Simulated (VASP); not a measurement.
Method: PBE GGA, VASP's PBE PAW potentials (set 64) (plane waves; VASP).

Gaps are without spin-orbit coupling.

The volume per atom is 42.20 Å^3/atom and the band gap (over mesh and band path) comes out as 4.25 eV. The smallest direct gap (over mesh and band path) is 4.27 eV, the Hill bulk modulus comes out as 12.5 GPa and the Hill shear modulus is 6.8 GPa.

**Question.** Which relaxed crystal gives these values?
(A) CsPbBr3, Pm-3m (221)
(B) CsBr, Pm-3m (221)
(C) CsPbCl3, Pm-3m (221)
(D) CdS, P6_3mc (186)

**Answer.** B, CsBr, Pm-3m (221)
